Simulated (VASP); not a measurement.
All values below come from PBE GGA, VASP's PBE PAW potentials (set 64) (plane waves; VASP).

Input for VASP

INCAR:
```
# general
SYSTEM   =  TiO2
PREC     =  Accurate
ENCUT    =  400
LREAL    =  F
LASPH    =  T

# electronic loop
EDIFF    =  1E-6
NELM     =  100
ALGO     =  Normal
LMAXMIX  =  4

# smearing
ISMEAR   =  -1
SIGMA    =  0.02

# functional
GGA      =  PE

# ions
ISIF     =  2

# output
LWAVE    =  F
LCHARG   =  F
```

**POSCAR**
```
TiO2
1.0
  4.5179630000   0.0000000000   0.0000000000
  0.0000000000   4.5179630000   0.0000000000
  0.0000000000   0.0000000000   2.9065360000
Ti O
2 4
Cart
  2.2589815000   2.2589815000   0.0000000000
  0.0000000000   0.0000000000   1.4532680000
  3.1430564998   3.1430564998   1.4532680000
  1.3749065002   1.3749065002   1.4532680000
  3.6338880002   0.8840749998   0.0000000000
  0.8840749998   3.6338880002   0.0000000000
```

File KPOINTS:
```
kpoints
0
G
 14 14 22
```

POTCAR, in this order: Ti_sv O (PBE.64 set). Program: vasp_std.

At this cut-off the stress carries a Pulay error, which pulls relaxed volumes low. Gaps are read on the run's mesh, which can miss a band edge.

### Question
Predict the energy per atom (σ→0), pressure, largest force, band gap (on the k-mesh).

### Answer

```
Quantity                          Result
------------------------  --------------
energy per atom (σ→0)     -8.911 eV/atom
band gap (on the k-mesh)         1.98 eV
pressure                       12.97 GPa
largest force                 0.291 eV/Å
```

### OSZICAR
```
...
DAV:   8    -0.536243419681E+02   -0.10853E+00   -0.34233E+00 29864   0.177E+01    0.395E+00
DAV:   9    -0.534621876618E+02    0.16215E+00   -0.16795E+00 30492   0.119E+01    0.122E+00
DAV:  10    -0.534639047577E+02   -0.17171E-02   -0.12060E-01 30184   0.274E+00    0.271E-01
DAV:  11    -0.534635005914E+02    0.40417E-03   -0.98522E-03 31244   0.804E-01    0.638E-02
DAV:  12    -0.534635103275E+02   -0.97361E-05   -0.54918E-04 30360   0.186E-01    0.544E-02
DAV:  13    -0.534634950160E+02    0.15311E-04   -0.50913E-05 30472   0.501E-02    0.120E-02
DAV:  14    -0.534634952000E+02   -0.18398E-06   -0.70799E-06 27796   0.248E-02
   1 F= -.53463495E+02 E0= -.53463495E+02  d E =-.122234E-12
```

The structure is rutile, from a computed database's TiO2 entry, with its cell scaled down; how it stands against other phases isn't given here. The cell was not relaxed at this level, and the large positive pressure comes mainly from the compression. The run is one of a series of settings (KPOINTS 14×14×22 Γ-centred mesh against the base run), some of them coarse on purpose.
